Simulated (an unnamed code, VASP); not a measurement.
**HfGe: VASP beside the unnamed code**

Aim: how closely do two programs agree when they are given the same cell, functional and k mesh? The cell is generated by rule, not measured, and may not be a known phase. The cell is taken from a series of runs on this material, whose earlier steps may have relaxed, scaled, displaced or heated it; both programs get it as it stands.

Program: the unnamed code. Level of theory: plane waves, with VASP 6.6.1 beside it; PBEsol. Results are calculated unless marked as measured.

The structure was built from a prototype and need not be the compound's stable phase.

**1. The starting structure**

Symmetry: F-43m, No. 216, cubic system. Conventional cell: a = 6.021 Å, b = 6.021 Å, c = 6.021 Å, α = 90.00°, β = 90.00°, γ = 90.00°. Nearest to Hf lie 4 Ge at 2.61 Å. Ge has 4 Hf at 2.61 Å nearest. Farther neighbours are not listed.

**2. The unnamed code: single point, PBEsol, pair 1**

The unnamed code runs on its default PAW (the set named soft_2) files.

With cell and atoms fixed, the geometry can't cause a difference; cores, projectors, grids and the points listed under the comparison can.

Contents of input.yaml:

```yaml
crystal:
  lattice:
    - [0.0, 3.0106617455, 3.0106617455]
    - [-6.0213234911, 0.0, 0.0]
    - [0.0, -6.0213234911, 6.0213234911]
  atoms:
    - { symbol: Hf, position: [0.0, 1.0, 1.0] }
    - { symbol: Hf, position: [0.0, 0.0, 0.5] }
    - { symbol: Hf, position: [0.5, 0.5, 0.25] }
    - { symbol: Hf, position: [0.5, 0.5, 0.75] }
    - { symbol: Ge, position: [0.5, 0.75, 0.0] }
    - { symbol: Ge, position: [0.5, 0.75, 0.5] }
    - { symbol: Ge, position: [0.0, 0.25, 0.25] }
    - { symbol: Ge, position: [0.0, 0.25, 0.75] }
kpoints:
  mp_grid: { grid: [8, 6, 4] }
hamiltonian:
  xc: pbesol
scf:
  occupations: { method: gaussian, width: 0.01 }
output:
  forces: true
  stress: true
  eigenvalues: true
```

Run with:

```sh
$ dft run input.yaml --threads 4 --pin off --max-ram 7168MiB --backend cpu --events-out ev --progress --plain --runs-dir out
```

Numbers of over 12 decimals in the logs are rounded to 6 here.

Output:

```text
Engine: dft, x86_64-unknown-linux-gnu
Pseudopotentials: kind: paw
Pseudopotential: Hf, paw, valence charge 26, recommended cutoff 420 eV (normal), Hf.paw
Pseudopotential: Ge, paw, valence charge 14, recommended cutoff 420 eV (normal), Ge.paw
Functional definition: PBEsol
  exchange = pbesol_x
  correlation = pbesol_c
Crystal: 8 atoms, lattice volume = 218.311 Å³
Basis set: ecut = 420 eV, 4287 PW (Γ), exchange–correlation on 60×90×120 points (8 copies of the dense FFT grid, shifted against one another)
Bands: 96, of which v1, the nominal top of the filled ones, is band 80 counted from 1 (79 counted from 0)
Symmetry: 16 space group operations
Space group: F-43m (ITA 216), of the structure as read, at distance tolerance 6.0e-5 Å
k-points: 60 of 192 (time reversal used)
Non-local potential: Hf, projectors of the file, l = 0: 3, l = 1: 2, l = 2: 2, l = 3: 3
Non-local potential: Ge, projectors of the file, l = 0: 2, l = 1: 2, l = 2: 3, l = 3: 1
PAW form: soft (Blöchl's): semilocal exchange-correlation on the pseudo side does not see the compensation charge
PAW frozen core: Hf, regenerated for the run's functional, and the local potential with it (the file was generated under x = pbe(κ = 0.804, μ = 0.219515), c = pbe(β = 0.066725))
PAW frozen core: Ge, regenerated for the run's functional, and the local potential with it (the file was generated under x = pbe(κ = 0.804, μ = 0.219515), c = pbe(β = 0.066725))
PAW one-centre angular grid: Hf, 590 points (default); XC on 64 Gauss nodes
PAW one-centre angular grid: Ge, 590 points (default); XC on 64 Gauss nodes
Initial density: superposition of atomic densities (neutral atoms: chi_scale 0, normalization atom), corrected by the library's trained network
Initial wavefunctions: pseudopotential atomic-orbital guess
Functional: x = pbesol(κ = 0.804, μ = 0.123457), c = pbesol(β = 0.046)
SCF iter   1: F=—  HF=-79402.755973 eV  |F-HF|=—  |Δ(HF+E_count)|=         —  Δρ=4.12e-3  dr2=4.16e-2  ethr=1.77e-3  ⟨swp⟩=5.7  Hψ=17196  notcnv=0  defer=205
preconditioner: auto → Resta (q_TF=auto, 2.591 Å⁻¹)  ε∞=3.8  [insulator: Δε(μ)=0.117 eV  Ē_g=18.567 eV  σ=0.010 eV  W_gap=1.00  n_scr=64 (ndim 8)  ℏωp=31.0 eV  f_vac=0.041  D(μ)=0.00/eV (n_scr^D=0)  ε∞_Penn≈3.8]
SCF iter   2: F=—  HF=-79402.753140 eV  |F-HF|=—  |Δ(HF+E_count)|=   2.83e-3  Δρ=2.23e-3  dr2=1.48e-2  ethr=2.60e-5  ⟨swp⟩=2.0  Hψ=7936  notcnv=0  defer=522
SCF iter   3: F=—  HF=-79402.751923 eV  |F-HF|=—  |Δ(HF+E_count)|=   1.22e-3  Δρ=6.32e-4  dr2=1.15e-3  ethr=9.23e-6  ⟨swp⟩=2.0  Hψ=6408  notcnv=0  defer=456
automatic band count: iteration 3 solves 93 bands in place of 96: the levels show a gap, and the empty bands left out lie too high to hold charge; the band table lists the bands solved (type scf.n_extra_bands for more)
SCF iter   4: F=—  HF=-79402.751600 eV  |F-HF|=—  |Δ(HF+E_count)|=   3.23e-4  Δρ=3.14e-4  dr2=2.52e-4  ethr=7.19e-7  ⟨swp⟩=2.0  Hψ=9918  notcnv=0  defer=456
SCF iter   5: F=—  HF=-79402.751448 eV  |F-HF|=—  |Δ(HF+E_count)|=   1.52e-4  Δρ=1.46e-4  dr2=5.88e-5  ethr=1.58e-7  ⟨swp⟩=2.0  Hψ=9918  notcnv=0  defer=456
SCF iter   6: F=—  HF=-79402.751446 eV  |F-HF|=—  |Δ(HF+E_count)|=   2.11e-6  Δρ=5.76e-5  dr2=8.95e-6  ethr=3.68e-8  ⟨swp⟩=2.0  Hψ=8964  notcnv=0  defer=456
SCF iter   7: F=—  HF=-79402.751443 eV  |F-HF|=—  |Δ(HF+E_count)|=   2.41e-6  Δρ=1.70e-5  dr2=4.57e-7  ethr=5.59e-9  ⟨swp⟩=2.0  Hψ=9091  notcnv=0  defer=456
SCF iter   8: F=-79402.751444 eV  HF=-79402.751444 eV  |F-HF|=1.59e-8  |Δ(HF+E_count)|=   3.26e-7  Δρ=3.84e-6  dr2=2.60e-8  ethr=6.25e-11  ⟨swp⟩=8.7  Hψ=23388  notcnv=0
SCF 1 converged in 8 iterations: F = -79402.751444 eV  dr2 = 2.60e-8
  greatest PAW one-centre occupation: 0.998 electrons in one spin orbital (limit 2), on the Hf atom at site 3 (counted from 0), in its partial waves of l = 3
SCF converged after 8 iterations
Free energy (F): -79402.751444 eV
Harris-Foulkes:  -79402.751444 eV  (|F-HF|=1.59e-8)
Internal energy: -79402.751444 eV  (E = F + TS)
E sigma→0 (E₀):  -79402.751444 eV
Fermi energy:    10.327465 eV
--- Per-component energies (eV) ---
  E_band       = -1297.171013
  E_kinetic    = 2134.870955
  E_local      = -36186.380609  (includes V_loc(G=0)·N_el)
  E_nonlocal   = -3275.946387
  E_hartree    = 16454.518961
  E_xc         = -1485.445122
  E_vxc        = -1315.571372  (∫ρ·V_xc dr)
  E_paw        = -35138.785641  (= ΣΔE_a)
  E_vpaw       = 4436.828186  (= ΣTr[D̂ρ^β])
  E_aug_tail   = 0.001164  (compensation charges beyond the density's cutoff)
  E_ewald      = -21914.260877
  E_core_change = 8.676111  (= ΣΔE_core)
  E_smearing   = -0.000000  (= −TS)
  E_closure    = -0.000000  (closes the sum)
  Σ components = -79402.751444   (vs F -79402.751444, Δ=0.00e0)
--- Forces (eV/Å), atoms counted from 1 ---
  atom   1  Hf     0.00000039    -0.00000000     0.00000000
  atom   2  Hf     0.00000039    -0.00000000     0.00000000
  atom   3  Hf     0.00000039    -0.00000000     0.00000000
  atom   4  Hf     0.00000039     0.00000000     0.00000000
  atom   5  Ge    -0.00000051    -0.00000000     0.00000000
  atom   6  Ge    -0.00000051    -0.00000000     0.00000000
  atom   7  Ge    -0.00000051    -0.00000000     0.00000000
  atom   8  Ge    -0.00000051     0.00000000     0.00000000
  max |Σ_I F_I| component: 4.57e-7 eV/Å
--- Stress (GPa, compression-positive) ---
       -0.029770      -0.000000       0.000000
       -0.000000       0.016484      -0.000003
        0.000000      -0.000003       0.016484
  P = ⅓ Tr σ = 0.0011 GPa (0.011 kbar)
--- Band table (eV; the first three rows and the last of 60) ---
  k-point 0: bands = [... 76 lower, 9.5595, 9.5595, 10.2891, 10.2891, 10.3651, 11.6901, 11.6901, 11.9868, ... 9 higher]
  k-point 1: bands = [... 76 lower, 9.3608, 9.7603, 9.7796, 10.1946, 10.4336, 11.1679, 11.6027, 11.9495, ... 9 higher]
  k-point 2: bands = [... 76 lower, 9.1647, 9.1647, 9.9831, 9.9831, 10.6399, 10.6399, 11.7278, 11.7278, ... 9 higher]
  k-point 59: bands = [... 76 lower, 9.6627, 9.6627, 9.6627, 9.6627, 11.3396, 11.3396, 11.3396, 11.3396, ... 9 higher]
```

Wall time 28 s (4 threads of Intel Xeon 6975P-C (Granite Rapids), shared host).

The run ends at a pressure of 0.00 GPa.

**3. VASP: single point, PBEsol, pair 1**

The same cell, functional, mesh and smearing now go to VASP, with its own data sets.

Lines of VASP's logs that name or quote its potential files are left out.

Contents of INCAR:

```
SYSTEM = HfGe
PREC = Accurate
ENCUT = 500
EDIFF = 1E-06
NELM = 120
ISMEAR = 0
SIGMA = 0.01
LREAL = .FALSE.
ALGO = Normal
GGA = PS
NBANDS = 59
LASPH = .TRUE.
LORBIT = 11
LWAVE = .FALSE.
LCHARG = .FALSE.
ISIF = 2
GGA_COMPAT = .FALSE.
KPAR = 2
```

Contents of POSCAR:

```
HfGe
1.0
    0.0000000000      3.0106617455      3.0106617455
   -6.0213234911      0.0000000000      0.0000000000
    0.0000000000     -6.0213234911      6.0213234911
Hf Ge
4 4
Direct
    0.0000000000      0.0000000000      0.0000000000
    0.0000000000      0.0000000000      0.5000000000
    0.5000000000      0.5000000000      0.2500000000
    0.5000000000      0.5000000000      0.7500000000
    0.5000000000      0.7500000000      0.0000000000
    0.5000000000      0.7500000000      0.5000000000
    0.0000000000      0.2500000000      0.2500000000
    0.0000000000      0.2500000000      0.7500000000
```

Contents of KPOINTS:

```
Automatic mesh
0
Gamma
8 6 4
0 0 0
```

Potentials, in the order of the species: Hf_pv and Ge_d (PBE family, release 64).

Run with:

```sh
$ mpirun -np 2 vasp_std
```

Output:

```text
[banner, memory and clock lines left out]
running    2 mpi-ranks, on    1 nodes
 distrk:  each k-point on    1 cores,    2 groups
 distr:  one band on    1 cores,    1 groups

 POSCAR found type information on POSCAR HfGe
 POSCAR found :  2 types and       8 ions
|                                                                             |
|               ----> ADVICE to this user running VASP <----                  |
|                                                                             |
|     You enforced a specific xc type in the INCAR file but a different       |
|     [... a line on the potential file left out ...]
|     I HOPE YOU KNOW WHAT YOU ARE DOING!                                     |
|                                                                             |

 LDA part: xc-table for (Slater+PW92), standard interpolation
 POSCAR, INCAR and KPOINTS ok, starting setup
 FFT: planning ... GRIDC
 FFT: planning ... GRID_SOFT
 FFT: planning ... GRID
 WAVECAR not read
 entering main loop
       N       E                     dE             d eps       ncg     rms          rms(c)
DAV:   1     0.105471551237E+04    0.10547E+04   -0.45076E+04  9297   0.317E+03
DAV:   2     0.134964708164E+03   -0.91975E+03   -0.88625E+03  7080   0.928E+02
DAV:   3    -0.482973582610E+02   -0.18326E+03   -0.17456E+03  7855   0.223E+02
DAV:   4    -0.640078653810E+02   -0.15711E+02   -0.15366E+02  8808   0.662E+01
DAV:   5    -0.645238523645E+02   -0.51599E+00   -0.51339E+00  8647   0.130E+01    0.783E+01
DAV:   6    -0.587751990990E+02    0.57487E+01   -0.17261E+01  9139   0.164E+01    0.480E+01
DAV:   7    -0.588243725151E+02   -0.49173E-01   -0.97559E+00  8462   0.114E+01    0.569E+00
DAV:   8    -0.584991007473E+02    0.32527E+00   -0.41379E+00  8740   0.606E+00    0.111E+00
DAV:   9    -0.584547689803E+02    0.44332E-01   -0.37705E-01  9695   0.343E+00    0.267E-01
DAV:  10    -0.584573987348E+02   -0.26298E-02   -0.34661E-02  8809   0.877E-01    0.579E-01
DAV:  11    -0.584564753533E+02    0.92338E-03   -0.74792E-03  9742   0.370E-01    0.208E-01
DAV:  12    -0.584564641482E+02    0.11205E-04   -0.25305E-04  8505   0.932E-02    0.310E-02
DAV:  13    -0.584564554179E+02    0.87303E-05   -0.36768E-05  8529   0.209E-02    0.634E-03
DAV:  14    -0.584564549779E+02    0.44004E-06   -0.48862E-06  6715   0.768E-03
   1 F= -.58456455E+02 E0= -.58456455E+02  d E =-.240913E-10
```

Hardware: 2 MPI ranks of Intel Xeon Platinum 8259CL at 2.50GHz (Skylake/Cascade Lake), shared host.

From OUTCAR (step 3):

```text
ion  position               nearest neighbor table
   1  0.000  0.000  0.000-   5 2.61   5 2.61   8 2.61   7 2.61
   2  0.000  0.000  0.500-   6 2.61   6 2.61   8 2.61   7 2.61
   3  0.500  0.500  0.250-   7 2.61   7 2.61   5 2.61   6 2.61
   4  0.500  0.500  0.750-   8 2.61   8 2.61   5 2.61   6 2.61
   5  0.500  0.750  0.000-   1 2.61   1 2.61   4 2.61   3 2.61
   6  0.500  0.750  0.500-   2 2.61   2 2.61   4 2.61   3 2.61
   7  0.000  0.250  0.250-   3 2.61   3 2.61   1 2.61   2 2.61
   8  0.000  0.250  0.750-   4 2.61   4 2.61   1 2.61   2 2.61

  LATTYP: Found a simple orthorhombic cell.
 ALAT       =     4.2577186722
 B/A-ratio  =     1.4142135624
 C/A-ratio  =     2.0000000000

 Subroutine GETGRP returns: Found  4 space group operations
 (whereof  4 operations were pure point group operations)

The static configuration has the point symmetry C_2v.

 Found     60 irreducible k-points:

   k-points           NKPTS =     60   k-points in BZ     NKDIM =     60   number of bands    NBANDS=     59

   dimension x,y,z NGX =    32 NGY =   48 NGZ =   64
   dimension x,y,z NGXF=    64 NGYF=   96 NGZF=  128

   ENCUT  =  500.0 eV  36.75 Ry    6.06 a.u.   7.76 10.98 15.53*2*pi/ulx,y,z

   NELECT =      96.0000    total number of electrons

 k-points in reciprocal lattice and weights: Automatic mesh
   0.00000000  0.00000000  0.00000000       0.005
   0.12500000  0.00000000  0.00000000       0.010
   0.25000000  0.00000000  0.00000000       0.010
   0.37500000  0.00000000  0.00000000       0.010
   0.50000000  0.00000000  0.00000000       0.005
   0.00000000  0.16666667  0.00000000       0.010
   0.12500000  0.16666667  0.00000000       0.021
   0.25000000  0.16666667  0.00000000       0.021
   0.37500000  0.16666667  0.00000000       0.021
[...]
0.37500000  0.50000000  0.50000000       0.010
   0.50000000  0.50000000  0.50000000       0.005

 average (electrostatic) potential at core
       1 -39.8530       2 -39.8530       3 -39.8530       4 -39.8530       5 -74.5439
       6 -74.5439       7 -74.5439       8 -74.5439

 E-fermi :   2.7004

 k-point     1 :       0.0000    0.0000    0.0000
  band No.  band energies     occupation
    ...
     44       1.3333      2.00000
     45       1.9296      2.00000
     46       1.9296      2.00000
     47       2.6601      2.00000
     48       2.6601      2.00000
     49       2.7403      0.00000
     50       4.0613      0.00000
     51       4.0613      0.00000
     52       4.3532      0.00000
     53       4.4345      0.00000
    ...

 k-point     2 :       0.1250    0.0000    0.0000
  band No.  band energies     occupation
    ...
     44       1.3879      2.00000
     45       2.0478      2.00000
     46       2.0478      2.00000
     47       2.1503      2.00000
     48       2.5655      2.00000
     49       2.8072      0.00000
     50       3.7839      0.00000
     51       3.7839      0.00000
     52       4.3209      0.00000
     53       4.4329      0.00000
    ...

 k-point     3 :       0.2500    0.0000    0.0000
  band No.  band energies     occupation
    ...
     44       1.6132      2.00000
     45       1.6132      2.00000
     46       2.2990      2.00000
     47       2.2990      2.00000
     48       2.3538      2.00000
     49       3.0119      0.00000
     50       3.2940      0.00000
     51       3.2940      0.00000
     52       4.0993      0.00000
     53       4.4813      0.00000
    ...

  Total       -0.4248895     -0.3675222     -0.3675222      0.0000000     -0.0000359      0.0000000
  in kB       -3.1182487     -2.6972315     -2.6972315      0.0000000     -0.0002636      0.0000000
  external PRESSURE =      -2.8375706 kB  Pullay stress =       0.0000000 kB

  energy-cutoff  :      500.00
  volume of cell :      218.31
      direct lattice vectors                 reciprocal lattice vectors
     0.000000000  3.010661746  3.010661746     0.000000000  0.166076445  0.166076445
    -6.021323491  0.000000000  0.000000000    -0.166076445  0.000000000  0.000000000
     0.000000000 -6.021323491  6.021323491     0.000000000 -0.083038223  0.083038223

 POSITION                                       TOTAL-FORCE (eV/Angst)
 -----------------------------------------------------------------------------------
      0.00000      0.00000      0.00000         0.000002     -0.000000      0.000000
      0.00000     -3.01066      3.01066         0.000002      0.000000     -0.000000
     -3.01066     -0.00000      3.01066         0.000002      0.000000     -0.000000
     -3.01066     -3.01066      6.02132         0.000002     -0.000000     -0.000000
     -4.51599      1.50533      1.50533        -0.000002     -0.000000     -0.000000
     -4.51599     -1.50533      4.51599        -0.000002     -0.000000     -0.000000
     -1.50533     -1.50533      1.50533        -0.000002      0.000000      0.000000
     -1.50533     -4.51599      4.51599        -0.000002     -0.000000      0.000000
 -----------------------------------------------------------------------------------
    total drift:                                0.000022     -0.000000      0.000000

  FREE ENERGIE OF THE ION-ELECTRON SYSTEM (eV)
  ---------------------------------------------------
  free  energy   TOTEN  =       -58.4564549779 eV

  energy  without entropy=      -58.4564549779  energy(sigma->0) =      -58.45645498

 total charge
# of ion       s       p       d       tot
------------------------------------------
    1        0.350   6.334   1.482   8.166
    2        0.350   6.334   1.482   8.166
    3        0.350   6.334   1.482   8.166
    4        0.350   6.334   1.482   8.166
    5        1.155   1.481   9.969  12.606
    6        1.155   1.481   9.969  12.606
    7        1.155   1.481   9.969  12.606
    8        1.155   1.481   9.969  12.606
--------------------------------------------------
tot          6.022  31.259  45.806  83.087

[... 3 further parts left out ...]
```

Harder data sets than Hf_pv exist (the GW ones), and pressures, volumes and forces can shift noticeably with them.

**4. Comparison**

Known differences besides the potentials themselves: the data sets hold 160 valence electrons in the unnamed code (on its default PAW (the set named soft_2) files) and 96 in VASP; the cutoff is 420 eV in the unnamed code and 500 eV in VASP; the unnamed code makes its cores anew for this functional, VASP keeps those of its PBE data sets. Total energies have different zeros and are not compared.

The two programs side by side:

```csv
quantity,unnamed code,VASP,difference
pressure (GPa),0.00,-0.28,+0.28
gap on the k mesh (eV),0.076,0.080,-0.004
```

A gap on the mesh is an upper bound, since the band edges may lie between its points; neither run holds spin-orbit coupling, which can move the band edges of a compound of Hf.

**5. VASP: single point, PBEsol, pair 2**

With cell and atoms fixed, the geometry can't cause a difference; cores, projectors, grids and the points listed under the comparison can.

INCAR is that of step 3.

Contents of POSCAR:

```
HfGe
1.0
    0.0000000000      3.0106617455      3.0106617455
   -6.0213234911      0.0000000000      0.0000000000
    0.0000000000     -6.0213234911      6.0213234911
Hf Ge
4 4
Direct
    0.0000000000      0.0000000000      0.0000000000
    0.0000000000      0.0000000000      0.5000000000
    0.5085064169      0.5000000000      0.2500000000
    0.4914935831      0.5000000000      0.7500000000
    0.5000000000      0.7500000000      0.0000000000
    0.5000000000      0.7500000000      0.5000000000
    0.0093947024      0.2500000000      0.2500000000
    0.9906052976      0.2500000000      0.7500000000
```

KPOINTS is that of step 3.

Run with:

```sh
$ mpirun -np 2 vasp_std
```

Output:

```text
[banner, memory and clock lines left out]
running    2 mpi-ranks, on    1 nodes
[...]
[... a notice as in an earlier step ...]

 LDA part: xc-table for (Slater+PW92), standard interpolation
 POSCAR, INCAR and KPOINTS ok, starting setup
[...]
entering main loop
       N       E                     dE             d eps       ncg     rms          rms(c)
DAV:   1     0.106069267932E+04    0.10607E+04   -0.44990E+04  9305   0.317E+03
DAV:   2     0.136513500808E+03   -0.92418E+03   -0.89022E+03  7080   0.936E+02
DAV:   3    -0.479664414134E+02   -0.18448E+03   -0.17595E+03  7870   0.223E+02
DAV:   4    -0.639658110117E+02   -0.15999E+02   -0.15649E+02  8784   0.670E+01
[...]
DAV:  13    -0.584566784592E+02    0.18994E-04   -0.11503E-04  8938   0.998E-02    0.957E-03
DAV:  14    -0.584566776636E+02    0.79562E-06   -0.17440E-05  9444   0.409E-02    0.562E-03
DAV:  15    -0.584566776009E+02    0.62686E-07   -0.17865E-06  5495   0.122E-02
   1 F= -.58456678E+02 E0= -.58456678E+02  d E =-.382685E-10
```

From OUTCAR (step 5):

```text
  Total       -0.4154963     -0.3795497     -0.3795497      0.0000000      0.0134202      0.0000000
  in kB       -3.0493117     -2.7855014     -2.7855014      0.0000000      0.0984904      0.0000000
  external PRESSURE =      -2.8734382 kB  Pullay stress =       0.0000000 kB

 POSITION                                       TOTAL-FORCE (eV/Angst)
 -----------------------------------------------------------------------------------
      0.00000      0.00000      0.00000        -0.002623      0.000000      0.000000
      0.00000     -3.01066      3.01066        -0.002623      0.000000      0.000000
     -3.01066      0.02561      3.03627        -0.001934      0.001867      0.001867
     -3.01066     -3.03627      5.99571        -0.001934     -0.001867     -0.001867
     -4.51599      1.50533      1.50533         0.001613      0.000000      0.000000
     -4.51599     -1.50533      4.51599         0.001613      0.000000      0.000000
     -1.50533     -1.47705      1.53362         0.002944      0.000909      0.000909
     -1.50533     -1.53362      7.49837         0.002944     -0.000909     -0.000909
 -----------------------------------------------------------------------------------
    total drift:                                0.000014     -0.000000      0.000000

  FREE ENERGIE OF THE ION-ELECTRON SYSTEM (eV)
  ---------------------------------------------------
  free  energy   TOTEN  =       -58.4566776009 eV

  energy  without entropy=      -58.4566776009  energy(sigma->0) =      -58.45667760

[... 2 parts as in an earlier step ...]

[... 1 further part left out ...]
[key lines of the parts left out:]
E-fermi :   2.7020
```

The run ends at a pressure of -0.29 GPa, with forces up to 0.0033 eV/Å.

(Continued in part 2 of 2.)

[Lines on the potential files, build, host, timing and source positions are cut from VASP's logs without a mark.]

[Logs are printed without paths, hosts, clocks, repeated set-up lines and the standing remarks that a program may print on its own settings, such as how far it seeks lower states.]

[Hosts, paths, dates, database ids (printed as entryN), source tags and the programs' standing remarks are cut or masked in the printed files.]

[VASP runs that did not converge can be left out without a line of their own.]
